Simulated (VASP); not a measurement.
All values below come from PBE GGA with D3 dispersion (Becke-Johnson damping), VASP's PBE PAW potentials (set 64) (plane waves; VASP).

The input files of a VASP run:

POSCAR:
```
Ru slab of MoS2/Ru
1
    5.4732800000     0.0000000000     0.0000000000
   -2.7366400000     4.7400000000     0.0000000000
    0.0000000000     0.0000000000    21.4200000000
Ru
16
Direct
  0.3333330000   0.1666670000   0.3501400000
  0.3333330000   0.1666670000   0.5499530000
  0.1666670000   0.3333330000   0.4500470000
  0.1666670000   0.3333330000   0.6498600000
  0.3333330000   0.6666670000   0.3501400000
  0.3333330000   0.6666670000   0.5499530000
  0.1666670000   0.8333330000   0.4500470000
  0.1666670000   0.8333330000   0.6498600000
  0.8333330000   0.1666670000   0.3501400000
  0.8333330000   0.1666670000   0.5499530000
  0.6666670000   0.3333330000   0.4500470000
  0.6666670000   0.3333330000   0.6498600000
  0.8333330000   0.6666670000   0.3501400000
  0.8333330000   0.6666670000   0.5499530000
  0.6666670000   0.8333330000   0.4500470000
  0.6666670000   0.8333330000   0.6498600000
```

### KPOINTS
```
Automatic mesh
0
Gamma
5 5 1
0 0 0
```

**INCAR**
```
SYSTEM  =  Ru slab of MoS2/Ru
PREC  =  Normal; ENCUT  =  350; LREAL  =  Auto
LASPH  =  T; SYMPREC  =  1E-4
EDIFF  =  1E-5; NELM  =  100; NELMIN  =  4
ALGO  =  Normal; LMAXMIX  =  4
ISMEAR  =  1; SIGMA  =  0.1
GGA  =  PE; IVDW  =  12
IBRION  =  2; NSW  =  70; ISIF  =  2
EDIFFG  =  -0.03
LWAVE  =  T; LCHARG  =  F
DIPOL  =  0.5 0.5 0.5
LDIPOL  =  T; IDIPOL  =  3
```

POTCAR, in this order: Ru (PBE.64 set). Program: vasp_std.

Output

OSZICAR:
```
       N       E                     dE             d eps       ncg     rms          rms(c)
DAV:   1     0.641743809342E+03    0.64174E+03   -0.45315E+04   760   0.105E+03
DAV:   2    -0.856835464366E+02   -0.72743E+03   -0.68140E+03   848   0.256E+02
DAV:   3    -0.146240312010E+03   -0.60557E+02   -0.57907E+02  1184   0.624E+01
DAV:   4    -0.149859891675E+03   -0.36196E+01   -0.35063E+01  1040   0.145E+01
DAV:   5    -0.150072857694E+03   -0.21297E+00   -0.20898E+00  1248   0.338E+00    0.413E+01
DAV:   6    -0.144442333369E+03    0.56305E+01   -0.52202E+01  1072   0.268E+01    0.204E+01
DAV:   7    -0.184525994249E+03   -0.40084E+02   -0.33076E+02  1248   0.775E+01    0.565E+01
DAV:   8    -0.140962911645E+03    0.43563E+02   -0.11938E+02  1144   0.352E+01    0.138E+01
DAV:   9    -0.139075398927E+03    0.18875E+01   -0.26026E+01  1144   0.152E+01    0.289E+00
DAV:  10    -0.139151309168E+03   -0.75910E-01   -0.13690E+00  1144   0.404E+00    0.254E+00
DAV:  11    -0.139139861232E+03    0.11448E-01   -0.87298E-02  1136   0.863E-01    0.177E+00
DAV:  12    -0.139122370915E+03    0.17490E-01   -0.34697E-02  1048   0.638E-01    0.547E-01
DAV:  13    -0.139119580229E+03    0.27907E-02   -0.12206E-02  1208   0.338E-01    0.205E-01
DAV:  14    -0.139119445633E+03    0.13460E-03   -0.63668E-03  1112   0.281E-01    0.118E-01
DAV:  15    -0.139119504951E+03   -0.59319E-04   -0.51068E-04  1000   0.690E-02    0.116E-01
DAV:  16    -0.139119461084E+03    0.43867E-04   -0.39764E-04  1080   0.703E-02    0.488E-02
DAV:  17    -0.139119593471E+03   -0.13239E-03   -0.54938E-04  1112   0.824E-02    0.471E-02
DAV:  18    -0.139119589120E+03    0.43507E-05   -0.11691E-04  1024   0.474E-02    0.109E-02
DAV:  19    -0.139119723082E+03   -0.13396E-03   -0.35787E-05   640   0.206E-02    0.142E-02
DAV:  20    -0.139119779949E+03   -0.56868E-04   -0.99462E-06   592   0.110E-02    0.758E-03
DAV:  21    -0.139119833613E+03   -0.53664E-04   -0.31973E-06   528   0.693E-03    0.292E-03
DAV:  22    -0.139119898982E+03   -0.65369E-04   -0.32565E-06   560   0.516E-03    0.179E-03
DAV:  23    -0.139119908902E+03   -0.99197E-05   -0.12620E-06   520   0.370E-03
   1 F= -.14623815E+03 E0= -.14624122E+03  d E =-.146238E+03
       N       E                     dE             d eps       ncg     rms          rms(c)
DAV:   1    -0.139341723521E+03   -0.22182E+00   -0.10199E+02   760   0.291E+01    0.204E+00
DAV:   2    -0.139472371690E+03   -0.13065E+00   -0.16032E+00   960   0.471E+00    0.128E+00
DAV:   3    -0.139544882412E+03   -0.72511E-01   -0.65516E-01  1164   0.319E+00    0.241E+00
DAV:   4    -0.139460439443E+03    0.84443E-01   -0.46348E-01  1108   0.287E+00    0.601E-01
DAV:   5    -0.139459167865E+03    0.12716E-02   -0.23178E-02   988   0.582E-01    0.221E-01
DAV:   6    -0.139458076688E+03    0.10912E-02   -0.39477E-03  1104   0.195E-01    0.728E-02
DAV:   7    -0.139457876286E+03    0.20040E-03   -0.70416E-04  1024   0.814E-02    0.219E-02
DAV:   8    -0.139457872530E+03    0.37559E-05   -0.12109E-04  1032   0.297E-02    0.127E-02
DAV:   9    -0.139457876360E+03   -0.38301E-05   -0.90743E-06   576   0.137E-02
   2 F= -.14662527E+03 E0= -.14662804E+03  d E =-.387122E+00
       N       E                     dE             d eps       ncg     rms          rms(c)
DAV:   1    -0.139457039704E+03    0.83283E-03   -0.61472E+00   760   0.713E+00    0.568E-01
DAV:   2    -0.139464494143E+03   -0.74544E-02   -0.97732E-02   976   0.112E+00    0.331E-01
DAV:   3    -0.139464802118E+03   -0.30797E-03   -0.14076E-02  1076   0.363E-01    0.280E-01
DAV:   4    -0.139466078048E+03   -0.12759E-02   -0.20265E-02  1128   0.620E-01    0.370E-01
DAV:   5    -0.139463979880E+03    0.20982E-02   -0.72019E-03  1140   0.376E-01    0.470E-02
DAV:   6    -0.139463939145E+03    0.40735E-04   -0.54894E-04  1088   0.734E-02    0.137E-02
DAV:   7    -0.139463934637E+03    0.45081E-05   -0.24275E-05   660   0.183E-02
   3 F= -.14664328E+03 E0= -.14664363E+03  d E =-.405131E+00
       N       E                     dE             d eps       ncg     rms          rms(c)
DAV:   1    -0.139497760202E+03   -0.33821E-01   -0.19930E+01   760   0.130E+01    0.817E-01
DAV:   2    -0.139588173420E+03   -0.90413E-01   -0.66336E-01  1096   0.362E+00    0.212E+00
DAV:   3    -0.139514288622E+03    0.73885E-01   -0.28858E-01  1088   0.254E+00    0.461E-01
DAV:   4    -0.139511874001E+03    0.24146E-02   -0.18129E-02   976   0.455E-01    0.156E-01
DAV:   5    -0.139511960663E+03   -0.86662E-04   -0.20541E-03  1048   0.148E-01    0.646E-02
DAV:   6    -0.139511824884E+03    0.13578E-03   -0.68610E-04   916   0.911E-02    0.256E-02
DAV:   7    -0.139511823157E+03    0.17269E-05   -0.23976E-05   652   0.194E-02
   4 F= -.14672958E+03 E0= -.14672903E+03  d E =-.862930E-01
       N       E                     dE             d eps       ncg     rms          rms(c)
DAV:   1    -0.139420600610E+03    0.91224E-01   -0.86465E+01   760   0.272E+01    0.183E+00
DAV:   2    -0.139790329708E+03   -0.36973E+00   -0.28647E+00  1112   0.745E+00    0.420E+00
DAV:   3    -0.139494059565E+03    0.29627E+00   -0.11901E+00  1096   0.522E+00    0.103E+00
DAV:   4    -0.139482678104E+03    0.11381E-01   -0.83127E-02  1008   0.985E-01    0.322E-01
DAV:   5    -0.139483377193E+03   -0.69909E-03   -0.81743E-03  1112   0.294E-01    0.149E-01
DAV:   6    -0.139482646777E+03    0.73042E-03   -0.33222E-03   896   0.200E-01    0.473E-02
DAV:   7    -0.139482649014E+03   -0.22371E-05   -0.13216E-04  1048   0.423E-02    0.308E-02
DAV:   8    -0.139482658328E+03   -0.93141E-05   -0.62630E-05   904   0.324E-02
   5 F= -.14678124E+03 E0= -.14678469E+03  d E =-.137955E+00
       N       E                     dE             d eps       ncg     rms          rms(c)
DAV:   1    -0.139505955455E+03   -0.23306E-01   -0.62090E+00   760   0.725E+00    0.505E-01
DAV:   2    -0.139534521635E+03   -0.28566E-01   -0.21222E-01  1112   0.206E+00    0.118E+00
DAV:   3    -0.139510830123E+03    0.23692E-01   -0.10323E-01  1084   0.146E+00    0.299E-01
DAV:   4    -0.139509999931E+03    0.83019E-03   -0.68365E-03   964   0.277E-01    0.854E-02
DAV:   5    -0.139510021825E+03   -0.21894E-04   -0.62392E-04  1160   0.892E-02    0.436E-02
DAV:   6    -0.139509966600E+03    0.55225E-04   -0.25393E-04   904   0.564E-02    0.151E-02
DAV:   7    -0.139509965463E+03    0.11364E-05   -0.78988E-06   472   0.140E-02
   6 F= -.14678673E+03 E0= -.14678864E+03  d E =-.143451E+00
       N       E                     dE             d eps       ncg     rms          rms(c)
DAV:   1    -0.139506775764E+03    0.31908E-02   -0.13990E-01   768   0.109E+00    0.754E-02
DAV:   2    -0.139507428680E+03   -0.65292E-03   -0.47820E-03  1112   0.312E-01    0.180E-01
DAV:   3    -0.139506886970E+03    0.54171E-03   -0.23120E-03  1088   0.221E-01    0.439E-02
DAV:   4    -0.139506878234E+03    0.87353E-05   -0.14704E-04   928   0.415E-02    0.121E-02
DAV:   5    -0.139506881705E+03   -0.34701E-05   -0.97252E-06   480   0.126E-02
   7 F= -.14678692E+03 E0= -.14678907E+03  d E =-.143636E+00
```

**OUTCAR**
```
------------------------ aborting loop because EDIFF is reached ----------------------------------------
 Edisp (eV)   -7.28004
  FORCE on cell =-STRESS in cart. coord.  units (eV):
  Direction    XX          YY          ZZ          XY          YZ          ZX
  --------------------------------------------------------------------------------------
  Total     -22.21838   -22.21838    -0.34586     0.00000     0.00000     0.00000
  in kB     -64.05860   -64.05861    -0.99716     0.00000     0.00000     0.00000
  external pressure =      -43.04 kB  Pullay stress =        0.00 kB
  volume of cell :      555.71
      direct lattice vectors                 reciprocal lattice vectors
     5.473280000  0.000000000  0.000000000     0.182705800  0.105485232  0.000000000
    -2.736640000  4.740000000  0.000000000     0.000000000  0.210970464  0.000000000
     0.000000000  0.000000000 21.420000000     0.000000000  0.000000000  0.046685341
 POSITION                                       TOTAL-FORCE (eV/Angst)
 -----------------------------------------------------------------------------------
      1.36832      0.79000      7.62125         0.000000      0.000000     -0.005642
      1.36832      0.79000     11.76816        -0.000000      0.000000     -0.007739
      0.00000      1.58000      9.65184         0.000000      0.000000      0.007739
      0.00000      1.58000     13.79875        -0.000000     -0.000000      0.005642
     -0.00000      3.16000      7.62125         0.000000     -0.000000     -0.005642
     -0.00000      3.16000     11.76816        -0.000000     -0.000000     -0.007739
     -1.36832      3.95000      9.65184         0.000000      0.000000      0.007739
     -1.36832      3.95000     13.79875        -0.000000     -0.000000      0.005642
      4.10496      0.79000      7.62125         0.000000     -0.000000     -0.005642
      4.10496      0.79000     11.76816        -0.000000      0.000000     -0.007739
      2.73664      1.58000      9.65184         0.000000     -0.000000      0.007739
      2.73664      1.58000     13.79875         0.000000      0.000000      0.005642
      2.73664      3.16000      7.62125         0.000000      0.000000     -0.005642
      2.73664      3.16000     11.76816        -0.000000      0.000000     -0.007739
      1.36832      3.95000      9.65184         0.000000      0.000000      0.007739
      1.36832      3.95000     13.79875        -0.000000     -0.000000      0.005642
 -----------------------------------------------------------------------------------
    total drift:                                0.000000      0.000000      0.000000
  FREE ENERGIE OF THE ION-ELECTRON SYSTEM (eV)
  ---------------------------------------------------
  free  energy   TOTEN  =      -146.7869186446 eV

  energy  without entropy=     -146.7933876423  energy(sigma->0) =     -146.78907498

 reached required accuracy - stopping structural energy minimisation
```
(Selected blocks of OUTCAR.)

File CONTCAR:
```
Ru slab of MoS2/Ru
   1.00000000000000
     5.4732799999999999    0.0000000000000000    0.0000000000000000
    -2.7366400000000000    4.7400000000000002    0.0000000000000000
     0.0000000000000000    0.0000000000000000   21.4200000000000017
  Ru
    16
Direct
     0.3333330000000032    0.1666669999999968    0.3558004533837906
     0.3333330000000032    0.1666669999999968    0.5494007660883821
     0.1666669999999968    0.3333330000000032    0.4505992339116181
     0.1666669999999968    0.3333330000000032    0.6441995466162094
     0.3333330000000032    0.6666669999999968    0.3558004533837906
     0.3333330000000032    0.6666669999999968    0.5494007660883821
     0.1666669999999968    0.8333330000000032    0.4505992339116181
     0.1666669999999968    0.8333330000000032    0.6441995466162094
     0.8333330000000032    0.1666669999999968    0.3558004533837906
     0.8333330000000032    0.1666669999999968    0.5494007660883821
     0.6666669999999968    0.3333330000000032    0.4505992339116181
     0.6666669999999968    0.3333330000000032    0.6441995466162094
     0.8333330000000032    0.6666669999999968    0.3558004533837906
     0.8333330000000032    0.6666669999999968    0.5494007660883821
     0.6666669999999968    0.8333330000000032    0.4505992339116181
     0.6666669999999968    0.8333330000000032    0.6441995466162094
```

The cell is a thin slab with vacuum, built from Ru (hcp). Its in-plane lattice is held fixed at the size that matches MoS2, which stretches the Ru layers slightly against bulk Ru, so the layer spacings, energy and in-plane stress are those of a strained slab.
